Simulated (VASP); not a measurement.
Calculation: r2SCAN meta-GGA, VASP's PBE PAW potentials (set 64) (plane waves; VASP).

VASP ran on this input.

**POSCAR**
```
Nd
1.0
  3.6116932153   0.0000000000   0.0000000000
 -1.8058466076   3.1278173307   0.0000000000
  0.0000000000   0.0000000000  11.6491999879
Nd
4
Cart
  0.0000000000   0.0000000000   0.0000000000
  0.0000000000   0.0000000000   5.8245999939
 -0.0000018058   2.0852125964   2.9122999970
  1.8058484135   1.0426047343   8.7368999909
```

**KPOINTS**
```
Automatic
0
Gamma
 9 9 3
0 0 0
```

### INCAR
```
SYSTEM=Nd
PREC=Accurate; ENCUT=400; LREAL=.FALSE.
LASPH=.TRUE.
EDIFF=1E-6; NELM=100; ALGO=Normal
LMAXMIX=6; LMIXTAU=.TRUE.
ISMEAR=1; SIGMA=0.1
METAGGA=R2SCAN
IBRION=2; NSW=60; ISIF=3
EDIFFG=-0.02
LWAVE=.FALSE.; LCHARG=.FALSE.
```

POTCAR, in this order: Nd_3 (PBE.64 set). Program: vasp_std.

The resulting files:

OSZICAR:
```
...
DAV:  16    -0.117519939522E+03    0.92000E-02   -0.17964E-03  1664   0.193E-01    0.243E-01
DAV:  17    -0.117514612557E+03    0.53270E-02   -0.22660E-04  1424   0.149E-01    0.242E-01
DAV:  18    -0.117560420026E+03   -0.45807E-01   -0.46449E-02  1270   0.161E+00    0.416E-01
DAV:  19    -0.117560303955E+03    0.11607E-03   -0.22946E-02  1348   0.994E-01    0.684E-01
DAV:  20    -0.117556814868E+03    0.34891E-02   -0.27575E-03  1820   0.308E-01    0.524E-01
DAV:  21    -0.117555953696E+03    0.86117E-03   -0.47166E-03  1298   0.540E-01    0.211E-01
DAV:  22    -0.117559877351E+03   -0.39237E-02   -0.31357E-03  1588   0.382E-01    0.694E-02
DAV:  23    -0.117560309195E+03   -0.43184E-03   -0.20475E-04  1510   0.113E-01    0.873E-02
DAV:  24    -0.117560540204E+03   -0.23101E-03   -0.78352E-05  1556   0.651E-02    0.695E-02
DAV:  25    -0.117560721982E+03   -0.18178E-03   -0.14417E-04  1410   0.976E-02    0.497E-02
DAV:  26    -0.117560843232E+03   -0.12125E-03   -0.18821E-04  1306   0.110E-01    0.517E-02
DAV:  27    -0.117560900051E+03   -0.56819E-04   -0.45641E-05  1614   0.462E-02    0.405E-02
DAV:  28    -0.117560842619E+03    0.57431E-04   -0.52819E-05  1298   0.649E-02    0.341E-02
DAV:  29    -0.117560884135E+03   -0.41516E-04   -0.10788E-05  1476   0.195E-02    0.210E-02
DAV:  30    -0.117560907564E+03   -0.23429E-04   -0.13556E-05  1308   0.269E-02    0.115E-02
DAV:  31    -0.117560906026E+03    0.15388E-05   -0.27698E-06   958   0.128E-02    0.674E-03
DAV:  32    -0.117560907408E+03   -0.13827E-05   -0.40405E-06   942   0.142E-02    0.625E-03
DAV:  33    -0.117560909990E+03   -0.25820E-05   -0.47698E-07   698   0.567E-03    0.376E-03
DAV:  34    -0.117560909640E+03    0.35011E-06   -0.28872E-07   696   0.395E-03
   1 F= -.11756091E+03 E0= -.11755969E+03  d E =-.117561E+03
       N       E                     dE             d eps       ncg     rms          rms(c)
DAV:   1    -0.119017543508E+03   -0.14566E+01   -0.58865E+01  1344   0.587E+01    0.592E+00
DAV:   2    -0.117664841075E+03    0.13527E+01   -0.62856E+00  1606   0.145E+01    0.487E+00
DAV:   3    -0.117483875784E+03    0.18097E+00   -0.34950E+00  1688   0.107E+01    0.574E-01
DAV:   4    -0.117357609973E+03    0.12627E+00   -0.97156E-01  1500   0.515E+00    0.124E+00
DAV:   5    -0.117609000143E+03   -0.25139E+00   -0.97901E-02  1902   0.197E+00    0.117E+00
DAV:   6    -0.117630258197E+03   -0.21258E-01   -0.32035E-02  1396   0.135E+00    0.460E-01
DAV:   7    -0.117643561149E+03   -0.13303E-01   -0.19145E-02  1668   0.701E-01    0.159E-01
DAV:   8    -0.117644970775E+03   -0.14096E-02   -0.27519E-03  1366   0.373E-01    0.148E-01
DAV:   9    -0.117646644896E+03   -0.16741E-02   -0.51334E-04  1758   0.177E-01    0.466E-02
DAV:  10    -0.117647237310E+03   -0.59241E-03   -0.30794E-04  1382   0.115E-01    0.291E-02
DAV:  11    -0.117647263087E+03   -0.25777E-04   -0.13214E-04  1598   0.758E-02    0.194E-02
DAV:  12    -0.117647279955E+03   -0.16868E-04   -0.41108E-06  1150   0.112E-02    0.161E-02
DAV:  13    -0.117647193548E+03    0.86407E-04   -0.59589E-05  1754   0.444E-02    0.170E-02
DAV:  14    -0.117647275701E+03   -0.82154E-04   -0.14158E-05  1380   0.296E-02    0.815E-03
DAV:  15    -0.117647249307E+03    0.26395E-04   -0.15006E-06   824   0.102E-02    0.679E-03
DAV:  16    -0.117647266217E+03   -0.16911E-04   -0.92788E-07   724   0.761E-03    0.239E-03
DAV:  17    -0.117647237442E+03    0.28775E-04   -0.97676E-07   708   0.901E-03    0.105E-03
DAV:  18    -0.117647254471E+03   -0.17029E-04   -0.29509E-07   700   0.438E-03    0.812E-04
DAV:  19    -0.117647253937E+03    0.53456E-06   -0.74806E-08   696   0.163E-03
   2 F= -.11764725E+03 E0= -.11764639E+03  d E =-.863443E-01
       N       E                     dE             d eps       ncg     rms          rms(c)
DAV:   1    -0.117653313495E+03   -0.60590E-02   -0.22775E-01  1400   0.359E+00    0.387E-01
DAV:   2    -0.117648957958E+03    0.43555E-02   -0.21384E-02  1444   0.929E-01    0.261E-01
DAV:   3    -0.117646874478E+03    0.20835E-02   -0.16448E-02  1674   0.819E-01    0.825E-02
DAV:   4    -0.117647052147E+03   -0.17767E-03   -0.40116E-03  1462   0.391E-01    0.697E-02
DAV:   5    -0.117647361254E+03   -0.30911E-03   -0.20969E-04  1530   0.927E-02    0.510E-02
DAV:   6    -0.117647565553E+03   -0.20430E-03   -0.10120E-04  1424   0.804E-02    0.741E-03
DAV:   7    -0.117647591075E+03   -0.25523E-04   -0.77786E-05  1850   0.384E-02    0.420E-03
DAV:   8    -0.117647593838E+03   -0.27627E-05   -0.26158E-06   958   0.110E-02    0.449E-03
DAV:   9    -0.117647604375E+03   -0.10536E-04   -0.13056E-06   770   0.948E-03    0.176E-03
DAV:  10    -0.117647602596E+03    0.17789E-05   -0.27079E-06   904   0.126E-02    0.274E-03
DAV:  11    -0.117647605897E+03   -0.33013E-05   -0.21696E-07   690   0.349E-03    0.146E-03
DAV:  12    -0.117647599868E+03    0.60290E-05   -0.15785E-07   690   0.324E-03    0.430E-04
DAV:  13    -0.117647606107E+03   -0.62393E-05   -0.85468E-08   690   0.215E-03    0.111E-04
DAV:  14    -0.117647604973E+03    0.11347E-05   -0.24128E-08   684   0.970E-04    0.129E-04
DAV:  15    -0.117647604820E+03    0.15251E-06   -0.11202E-08   684   0.508E-04
   3 F= -.11764760E+03 E0= -.11764668E+03  d E =-.866952E-01
       N       E                     dE             d eps       ncg     rms          rms(c)
DAV:   1    -0.117648088644E+03   -0.48367E-03   -0.20396E-02  1400   0.107E+00    0.116E-01
DAV:   2    -0.117647698681E+03    0.38996E-03   -0.19257E-03  1448   0.278E-01    0.784E-02
DAV:   3    -0.117647573961E+03    0.12472E-03   -0.14901E-03  1672   0.247E-01    0.248E-02
DAV:   4    -0.117647537180E+03    0.36781E-04   -0.36962E-04  1476   0.119E-01    0.212E-02
DAV:   5    -0.117647570922E+03   -0.33742E-04   -0.18302E-05  1496   0.274E-02    0.156E-02
DAV:   6    -0.117647577295E+03   -0.63730E-05   -0.92609E-06  1172   0.244E-02    0.218E-03
DAV:   7    -0.117647576111E+03    0.11841E-05   -0.65448E-06  1238   0.119E-02    0.987E-04
DAV:   8    -0.117647577308E+03   -0.11969E-05   -0.43083E-07   680   0.470E-03    0.118E-03
DAV:   9    -0.117647576267E+03    0.10410E-05   -0.20947E-07   656   0.336E-03    0.651E-04
DAV:  10    -0.117647577909E+03   -0.16417E-05   -0.25461E-07   654   0.392E-03    0.502E-04
DAV:  11    -0.117647576423E+03    0.14858E-05   -0.92028E-08   654   0.190E-03    0.360E-04
DAV:  12    -0.117647576381E+03    0.41921E-07   -0.40092E-08   654   0.103E-03
   4 F= -.11764758E+03 E0= -.11764667E+03  d E =-.866667E-01
       N       E                     dE             d eps       ncg     rms          rms(c)
DAV:   1    -0.117648327828E+03   -0.75141E-03   -0.44799E-02  1256   0.132E+00    0.115E-01
DAV:   2    -0.117647748217E+03    0.57961E-03   -0.15755E-03  1632   0.209E-01    0.635E-02
DAV:   3    -0.117647747378E+03    0.83990E-06   -0.54889E-04  1396   0.161E-01    0.105E-02
DAV:   4    -0.117647752872E+03   -0.54950E-05   -0.80938E-05  1534   0.639E-02    0.458E-03
DAV:   5    -0.117647766527E+03   -0.13655E-04   -0.35673E-05  1418   0.408E-02    0.431E-03
DAV:   6    -0.117647765143E+03    0.13837E-05   -0.46936E-06  1080   0.142E-02    0.158E-03
DAV:   7    -0.117647764973E+03    0.17033E-06   -0.70274E-07   722   0.746E-03
   5 F= -.11764776E+03 E0= -.11764688E+03  d E =-.188592E-03
       N       E                     dE             d eps       ncg     rms          rms(c)
DAV:   1    -0.117648216147E+03   -0.45100E-03   -0.32031E-02  1256   0.112E+00    0.968E-02
DAV:   2    -0.117647801801E+03    0.41435E-03   -0.11231E-03  1626   0.178E-01    0.537E-02
DAV:   3    -0.117647803676E+03   -0.18752E-05   -0.40376E-04  1410   0.138E-01    0.892E-03
DAV:   4    -0.117647805730E+03   -0.20533E-05   -0.61065E-05  1484   0.561E-02    0.389E-03
DAV:   5    -0.117647817810E+03   -0.12081E-04   -0.27820E-05  1444   0.355E-02    0.378E-03
DAV:   6    -0.117647816252E+03    0.15582E-05   -0.26420E-06   960   0.104E-02    0.153E-03
DAV:   7    -0.117647815849E+03    0.40314E-06   -0.78362E-07   698   0.753E-03
   6 F= -.11764782E+03 E0= -.11764695E+03  d E =-.239468E-03
```

### OUTCAR
```
------------------------ aborting loop because EDIFF is reached ----------------------------------------
  FORCE on cell =-STRESS in cart. coord.  units (eV):
  Direction    XX          YY          ZZ          XY          YZ          ZX
  --------------------------------------------------------------------------------------
  Total       -0.0431854     -0.0431854     -0.0393083     -0.0000000      0.0000000      0.0000000
  in kB       -0.4864909     -0.4864907     -0.4428148     -0.0000000      0.0000000      0.0000000
  external PRESSURE =      -0.4719321 kB  Pullay stress =       0.0000000 kB
  volume of cell :      142.22
      direct lattice vectors                 reciprocal lattice vectors
     3.716692975  0.000000000 -0.000000000     0.269056391  0.155339819  0.000000000
    -1.858346488  3.218749725  0.000000000    -0.000000000  0.310679638  0.000000000
    -0.000000000 -0.000000000 11.888547396     0.000000000  0.000000000  0.084114566
 POSITION                                       TOTAL-FORCE (eV/Angst)
 -----------------------------------------------------------------------------------
      0.00000      0.00000      0.00000        -0.000000     -0.000000      0.000000
     -0.00000     -0.00000      5.94427         0.000000      0.000000      0.000000
     -0.00000      2.14583      2.97214        -0.000000     -0.000000     -0.000000
      1.85835      1.07292      8.91641         0.000000      0.000000      0.000000
 -----------------------------------------------------------------------------------
    total drift:                                0.000000     -0.000000      0.000000
  FREE ENERGIE OF THE ION-ELECTRON SYSTEM (eV)
  ---------------------------------------------------
  free  energy   TOTEN  =      -117.6478158491 eV

  energy  without entropy=     -117.6452063953  energy(sigma->0) =     -117.64694603

 reached required accuracy - stopping structural energy minimisation
```
(Selected blocks of OUTCAR.)

### CONTCAR
```
Nd
   1.00000000000000
     3.7166929752274758    0.0000000000016814   -0.0000000000000000
    -1.8583464875608282    3.2187497251870845    0.0000000000000000
    -0.0000000000000000   -0.0000000000000000   11.8885473959566408
  Nd
     4
Direct
     0.0000000000000000    0.0000000000000000    0.0000000000000000
     0.0000000000000000    0.0000000000000000    0.5000000000000000
     0.3333330000000032    0.6666669999999968    0.2500000000000000
     0.6666669999999968    0.3333330000000032    0.7500000000000000
```

### OUTCAR
```
 val. band max:        3.3939278210   @ k =   0.1111   0.1111   0.3333

 cond. band min:       3.4296655578   @ k =   0.2222   0.1111   0.0000


 Fermi energy:         3.4232639424

 k-point     1 :       0.0000    0.0000    0.0000
  band No.  band energies     occupation
      1     -35.7866      2.00000
      2     -35.7398      2.00000
      3     -35.6896      2.00000
      4     -35.6416      2.00000
      5     -17.0205      2.00000
      6     -16.5240      2.00000
      7     -16.4889      2.00000
      8     -16.1168      2.00000
      9     -16.1168      2.00000
     10     -16.0682      2.00000
     11     -16.0682      2.00000
     12     -16.0106      2.00000
     13     -16.0106      2.00000
     14     -15.9605      2.00000
     15     -15.9605      2.00000
     16     -15.9387      2.00000
     17      -0.6839      2.00000
     18       0.7862      2.00000
     19       0.8263      2.00000
     20       1.4111      2.00000
     21       4.1668     -0.00000
     22       4.2366     -0.00000
     23       4.8119     -0.00000
     24       4.8119     -0.00000
     25       4.8709     -0.00000
     26       4.8709     -0.00000

 k-point     2 :       0.1111   -0.0000    0.0000
  band No.  band energies     occupation
      1     -35.7743      2.00000
      2     -35.7309      2.00000
      3     -35.6806      2.00000
      4     -35.6361      2.00000
      5     -16.9806      2.00000
      6     -16.5378      2.00000
      7     -16.5097      2.00000
      8     -16.2077      2.00000
      9     -16.1457      2.00000
     10     -16.1243      2.00000
     11     -16.0889      2.00000
     12     -16.0817      2.00000
     13     -16.0493      2.00000
     14     -16.0314      2.00000
     15     -15.9727      2.00000
     16     -15.9553      2.00000
     17      -0.3703      2.00000
     18       1.0594      2.00000
     19       1.0962      2.00000
     20       1.7069      2.00000
     21       3.8144     -0.00000
     22       4.0512     -0.00000
...
```

The 4f electrons are frozen in the core of the lanthanide potential, so 4f levels and their magnetism are missing. Nd is a metal here: the band maximum and minimum printed are only the mesh's levels next to the Fermi energy, not the edges of a gap. Energy and stress use the plane-wave basis of the starting cell.

The structure was generated: Nd was put into the dhcp type (P6_3/mmc), which is also its known phase at room conditions. This run relaxes it. Symmetry was kept, so distortions that lower it aren't found.
